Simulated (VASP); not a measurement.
# Pt2SeS (P6/mmm) in VASP: reference runs

How does Pt2SeS come out in PBE? The cell is run as given.

Program: VASP 6.6.1. These are calculated values, not measurements. Logs are shortened: lines on timing, memory, paths and dates and some standing lists are left out, and cuts for length are marked.

## (1) The structure

The structure is hexagonal, space group P6/mmm (No. 191). Conventional cell: a = 4.416 Å, b = 4.416 Å, c = 4.637 Å, α = 90.00°, β = 90.00°, γ = 120.00°. Around Pt (site symmetry -6m2) lie 3 Se at 2.55 Å and 3 Pt at 2.55 Å. Se (site symmetry 6/mmm) is surrounded by 2 S at 2.32 Å and 6 Pt at 2.55 Å. S (site symmetry 6/mmm) is surrounded by 2 Se at 2.32 Å.

The cell was built by a generator and needn't be a form met in nature.

## (2) Single point, PBE

File INCAR:

```
SYSTEM = Pt2SeS
PREC = Accurate ; ENCUT = 520
EDIFF = 1E-7 ; ISMEAR = -1
SIGMA = 0.05 ; LREAL = .False.
LASPH = .True. ; NELM = 100
ALGO = Normal ; ISIF = 2
LWAVE = .False. ; LCHARG = .False.
GGA = PE ; NBANDS = 24
```

File KPOINTS:

```
regular mesh
0
Gamma
  7 7 6
  0 0 0
```

File POSCAR:

```
Pt2SeS
1.0
    4.4159387000      0.0000000000      0.0000000000
   -2.2079693500      3.8243151000      0.0000000000
    0.0000000000      0.0000000000      4.6367362100
Pt Se S
2 1 1
Direct
    0.3333333300      0.6666666700      0.0000000000
    0.6666666700      0.3333333300      0.0000000000
    0.0000000000      0.0000000000      0.0000000000
    0.0000000000      0.0000000000      0.5000000000
```

Potentials or basis: VASP PAW PBE potentials, release 64 (Pt, Se, S).

The run is started by

```
$ cat potpaw_PBE.64/Pt/POTCAR potpaw_PBE.64/Se/POTCAR potpaw_PBE.64/S/POTCAR > POTCAR
$ mpirun -np 1 vasp_std > vasp.out
```

OUTCAR:

```text
SYSTEM = Pt2SeS
   PREC = Accurate
   ENCUT = 520
   EDIFF = 1E-7
   ISMEAR = -1
   LREAL = .False.
   LASPH = .True.
   NELM = 100
   ISIF = 2
   GGA = PE

 ion  position               nearest neighbor table
   1  0.333  0.667  0.000-   3 2.55   2 2.55   2 2.55   3 2.55   3 2.55   2 2.55
   2  0.667  0.333  0.000-   3 2.55   1 2.55   1 2.55   3 2.55   3 2.55   1 2.55
   3  0.000  0.000  0.000-   4 2.32   4 2.32   1 2.55   2 2.55   2 2.55   1 2.55   2 2.55   1 2.55

   4  0.000  0.000  0.500-   3 2.32   3 2.32

  LATTYP: Found a hexagonal cell.
 ALAT       =     4.4159387000
 C/A-ratio  =     1.0500001302

  Lattice vectors:

 A1 = (   4.4159387000,   0.0000000000,   0.0000000000)
 A2 = (  -2.2079693500,   3.8243151000,   0.0000000000)
 A3 = (   0.0000000000,   0.0000000000,   4.6367362100)

Analysis of symmetry for initial positions (statically):
=====================================================================
 Subroutine PRICEL returns:
 Original cell was already a primitive cell.

 Routine SETGRP: Setting up the symmetry group for a
 hexagonal supercell.

 Subroutine GETGRP returns: Found 24 space group operations
 (whereof 24 operations were pure point group operations)
 out of a pool of 24 trial point group operations.

The static configuration has the point symmetry D_6h.

Analysis of symmetry for dynamics (positions and initial velocities):
=====================================================================
 Subroutine PRICEL returns:
 Original cell was already a primitive cell.

 Routine SETGRP: Setting up the symmetry group for a
 hexagonal supercell.

 Subroutine GETGRP returns: Found 24 space group operations
 (whereof 24 operations were pure point group operations)
 out of a pool of 24 trial point group operations.

The dynamic configuration has the point symmetry D_6h.

 Subroutine INISYM returns: Found 24 space group operations
 (whereof 24 operations are pure point group operations),
 and found     1 'primitive' translations

----------------------------------------------------------------------------------------

                                     Primitive cell

  volume of cell :      78.3049

  direct lattice vectors                    reciprocal lattice vectors
     4.415938700  0.000000000  0.000000000     0.226452419  0.130742365  0.000000000
    -2.207969350  3.824315100  0.000000000     0.000000000  0.261484730  0.000000000
     0.000000000  0.000000000  4.636736210     0.000000000  0.000000000  0.215668944

  length of vectors
     4.415938700  4.415938704  4.636736210     0.261484730  0.261484730  0.215668944

  position of ions in fractional coordinates (direct lattice)
     0.333333330  0.666666670  0.000000000
     0.666666670  0.333333330  0.000000000
     0.000000000  0.000000000  0.000000000
     0.000000000  0.000000000  0.500000000

  ion indices of the primitive-cell ions
   primitive index   ion index
                 1           1
                 2           2
                 3           3
                 4           4

----------------------------------------------------------------------------------------

 KPOINTS: regular mesh

Automatic generation of k-mesh.
 Grid dimensions read from file:
 generate k-points for:    7    7    6

 Generating k-lattice:

  Cartesian coordinates                     Fractional coordinates (reciprocal lattice)
     0.032350346  0.018677481  0.000000000     0.142857143  0.000000000  0.000000000
     0.000000000  0.037354961  0.000000000     0.000000000  0.142857143  0.000000000
     0.000000000  0.000000000  0.035944824     0.000000000  0.000000000  0.166666667

  Length of vectors
     0.037354961  0.037354961  0.035944824

  Shift w.r.t. Gamma in fractional coordinates (k-lattice)
     0.000000000  0.000000000  0.000000000

 Subroutine IBZKPT returns following result:
 ===========================================

 Found     32 irreducible k-points:

 Following reciprocal coordinates:
            Coordinates               Weight
  0.000000  0.000000  0.000000      1.000000
  0.142857  0.000000  0.000000      6.000000
  0.285714  0.000000  0.000000      6.000000
  0.428571 -0.000000  0.000000      6.000000
  0.142857  0.142857  0.000000      6.000000
  0.285714  0.142857  0.000000     12.000000
[... 16 lines left out ...]
  0.428571  0.142857  0.333333     12.000000
  0.285714  0.285714  0.333333     12.000000
 [... further k-points ...]
   k-points           NKPTS =     32   k-points in BZ     NKDIM =     32   number of bands    NBANDS=     24
   number of dos      NEDOS =    301   number of ions     NIONS =      4
   total plane-waves  NPLWV =  46656
   dimension x,y,z NGX =    36 NGY =   36 NGZ =   36
   dimension x,y,z NGXF=    72 NGYF=   72 NGZF=   72
   ions per type =               2   1   1
   NGX,Y,Z   is equivalent  to a cutoff of  13.55, 13.55, 12.91 a.u.
   NGXF,Y,Z  is equivalent  to a cutoff of  27.11, 27.11, 25.81 a.u.
 SYSTEM =  Pt2SeS
   PREC   = accura    normal or accurate (medium, high low for compatibility)
   ISTART =      0    job   : 0-new  1-cont  2-samecut
   ICHARG =      2    charge: 1-file 2-atom 10-const
   ISPIN  =      1    spin polarized calculation?
   LNONCOLLINEAR =      F non collinear calculations
   LSORBIT =      F    spin-orbit coupling
   LASPH  =      T    aspherical Exc in radial PAW
   ENCUT  =  520.0 eV  38.22 Ry    6.18 a.u.   8.21  8.21  8.62*2*pi/ulx,y,z
   NELM   =    100;   NELMIN=  2; NELMDL= -5     # of ELM steps
   EDIFF  = 0.1E-06   stopping-criterion for ELM
   LREAL  =      F    real-space projection
   EDIFFG = 0.1E-05   stopping-criterion for IOM
   NSW    =      0    number of steps for IOM
   IBRION =     -1    ionic relax: 0-MD 1-quasi-New 2-CG
   NFREE  =      0    steps in history (QN), initial steepest desc. (CG)
   ISIF   =      2    stress and relaxation
   ISYM   =      2    0-nonsym 1-usesym 2-fastsym
   POTIM  = 0.5000    time-step for ionic-motion
   TEBEG  =    0.0;   TEEND  =   0.0 temperature during run
   PSTRESS=    0.0 pullay stress
   NELECT =      32.0000    total number of electrons
   NUPDOWN=      -1.0000    fix difference up-down
   EMIN   =  10.00;   EMAX   =-10.00  energy-range for DOS
   EFERMI =   0.00;   METHOD = LEGACY
   ISMEAR =    -1;   SIGMA  =   0.05  broadening in eV -4-tet -1-fermi 0-gaus
   EFERMI_NEDOS =   21; number of points for ismear=-14 and -15
   IALGO  =     38    algorithm
   IMIX   =      4    mixing-type and parameters
     AMIX     =   0.40;   BMIX     =  1.00
     AMIX_MAG =   1.60;   BMIX_MAG =  1.00
  volume/ion in A,a.u.               =      19.58       132.11
  Fermi-wavevector in a.u.,A,eV,Ry     =   1.214866  2.295764 20.080838  1.475900
  Thomas-Fermi vector in A             =   2.350272
   LORBIT       =      0    0 simple, 1 ext, 2 COOP (PROOUT), +10 PAW based schemes
   GGA     = PE    functional components
   LHFCALC =     F    Hartree Fock is set to
   AEXX    =    0.0000 exact exchange contribution
   IVDW    =     0    specifies the selected vdW correction
   LEPSILON=     F    determine dielectric tensor
   LRPA    =     F    only Hartree local field effects (RPA)
 non-spin polarized calculation
  energy-cutoff  :      520.00
  volume of cell :       78.30
 maximum number of plane-waves:      2123
 NGX is ok and might be reduce to    36
   NGX = 17   NGY = 17   NGZ = 17

 number of electron      31.9999995 magnetization

 Free energy of the ion-electron system (eV)
  ---------------------------------------------------
  ext. energy  EPLUGINS =         0.00000000
  ---------------------------------------------------
  free energy    TOTEN  =       -15.88761588 eV

  energy without entropy =      -15.84390496  energy(sigma->0) =      -15.86576042

 E-fermi :   6.1439     XC(G=0): -10.7248

 val. band max:        6.1407617293   @ k =   0.2857   0.1429   0.1667
 cond. band min:       6.1507832386   @ k =   0.2857   0.2857   0.1667
 fundamental gap:      0.0100215092
 Fermi energy:         6.1438729532

 k-point     1 :       0.0000    0.0000    0.0000
  band No.  band energies     occupation
      1     -10.5786      2.00000
      2      -4.5729      2.00000
      3      -1.5381      2.00000
      4      -1.2074      2.00000
      5      -1.2074      2.00000
      6       2.6042      2.00000
[... 16 lines left out ...]
     23      13.6197      0.00000
     24      14.0630      0.00000

 k-point     2 :       0.1429    0.0000    0.0000
  band No.  band energies     occupation
      1     -10.4964      2.00000
      2      -4.5123      2.00000
      3      -1.6673      2.00000
      4      -1.5675      2.00000
      5      -1.0988      2.00000
      6       2.4703      2.00000
[... 16 lines left out ...]
     23      14.1043      0.00000
     24      15.0487      0.00000

 k-point     3 :       0.2857    0.0000    0.0000
  band No.  band energies     occupation
      1     -10.3153      2.00000
      2      -4.3692      2.00000
      3      -2.2025      2.00000
      4      -1.6427      2.00000
      5      -0.8391      2.00000
      6       1.8132      2.00000
[... 16 lines left out ...]
     23      14.2007      0.00000
     24      16.2170      0.00000
[... 514 lines left out ...]
 k-point    23 :       0.4286    0.1429    0.3333
  band No.  band energies     occupation
      1      -9.6942      2.00000
      2      -6.3867      2.00000
      3      -1.8493      2.00000
      4      -0.4000      2.00000
      5       0.8076      2.00000
      6       1.4923      2.00000
[... 16 lines left out ...]
     23      15.4771      0.00000
     24      16.2780      0.00000

 k-point    24 :       0.2857    0.2857    0.3333
  band No.  band energies     occupation
      1      -9.6895      2.00000
      2      -6.3850      2.00000
      3      -1.5151      2.00000
      4      -0.3874      2.00000
      5       1.0700      2.00000
      6       1.2017      2.00000
[... 16 lines left out ...]
     23      14.1735      0.00000
     24      16.2858      0.00000

 [... further k-points ...]

------------------------ aborting loop because EDIFF is reached ----------------------------------------

  FORCE on cell =-STRESS in cart. coord.  units (eV):
  Direction    XX          YY          ZZ          XY          YZ          ZX
  --------------------------------------------------------------------------------------
  -------------------------------------------------------------------------------------
  Total        9.2157534      9.2157534      6.3685347      0.0000000      0.0000000      0.0000000
  in kB      188.5612007    188.5612011    130.3049775      0.0000000      0.0000000      0.0000000
  external PRESSURE =     169.1424597 kB  Pullay stress =       0.0000000 kB

 VOLUME and BASIS-vectors are now :
 -----------------------------------------------------------------------------
  energy-cutoff  :      520.00
  volume of cell :       78.30
      direct lattice vectors                 reciprocal lattice vectors
     4.415938700  0.000000000  0.000000000     0.226452419  0.130742365  0.000000000
    -2.207969350  3.824315100  0.000000000     0.000000000  0.261484730  0.000000000
     0.000000000  0.000000000  4.636736210     0.000000000  0.000000000  0.215668944

 POSITION                                       TOTAL-FORCE (eV/Angst)
 -----------------------------------------------------------------------------------
     -0.00000      2.54954      0.00000        -0.000000     -0.000000     -0.000000
      2.20797      1.27477      0.00000         0.000000      0.000000      0.000000
      0.00000      0.00000      0.00000         0.000000      0.000000     -0.000000
      0.00000      0.00000      2.31837         0.000000      0.000000     -0.000000
 -----------------------------------------------------------------------------------
    total drift:                                0.000000     -0.000000     -0.000000

  FREE ENERGIE OF THE ION-ELECTRON SYSTEM (eV)
  ---------------------------------------------------
  free  energy   TOTEN  =       -15.8876158831 eV

  energy  without entropy=      -15.8439049619  energy(sigma->0) =      -15.86576042
```

Wall time 56 s (1 thread of Intel Xeon Platinum 8488C (Sapphire Rapids), shared host); peak memory 0.23 GiB.

Results:

| Quantity | Value |
| --- | --- |
| Free energy | -15.8876 eV |
| Pressure | 16.9 GPa |
| Band gap on the k mesh | none (metal or under the smearing width) |

Levels at points of the mesh, in eV from the Fermi level:
```csv
k point,band 14,band 15,band 16,band 17,band 18,band 19
"(0.00, 0.00, 0.00)",-0.91,-0.91,-0.80,3.48,3.48,4.33
"(0.00, 0.00, 0.50)",-0.60,-0.01,-0.01,0.25,2.48,2.91
```

Caveat: so large a pressure means that the cell lies far from this level's equilibrium, or that cutoff or potentials fall short. Spin-orbit coupling is left out, which matters for the levels of Pt.
